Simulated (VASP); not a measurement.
Given:

```
IrO2
1.0
    4.49393     0.00000     0.00000
    0.00000     4.49393     0.00000
    0.00000     0.00000     3.17374
Ir O
2 4
Cartesian
  4.49393   4.49393   3.17374
  2.24697   2.24697   1.58687
  1.38789   1.38789   0.00000
  3.63486   0.85907   1.58687
  0.85907   3.63486   1.58687
  3.10604   3.10604   3.17374
```

These are MS2 meta-GGA, VASP's PBE PAW potentials (set 64) (plane waves; VASP) values and carry that method's errors. Run with 520 eV cut-off, 8×8×11 Γ-centred mesh, tetrahedra with Blöchl corrections, potentials Ir O.

The cores are frozen, which limits the accuracy of field gradients.

### Question
Give the principal components of the electric field gradient (V/Å²) and the asymmetry η at each nucleus.

### Answer

| atom | Vxx | Vyy | Vzz | η |
|---|---|---|---|---|
| Ir1 | -192.6 | -12.5 | 205.0 | 0.88 |
| Ir2 | -192.6 | -12.5 | 205.0 | 0.88 |
| O3 | 55.8 | 40.4 | -96.2 | 0.16 |
| O4 | 55.8 | 40.4 | -96.2 | 0.16 |
| O5 | 55.8 | 40.4 | -96.2 | 0.16 |
| O6 | 55.8 | 40.4 | -96.2 | 0.16 |

The compound is IrO2 in the rutile structure. It was relaxed first.
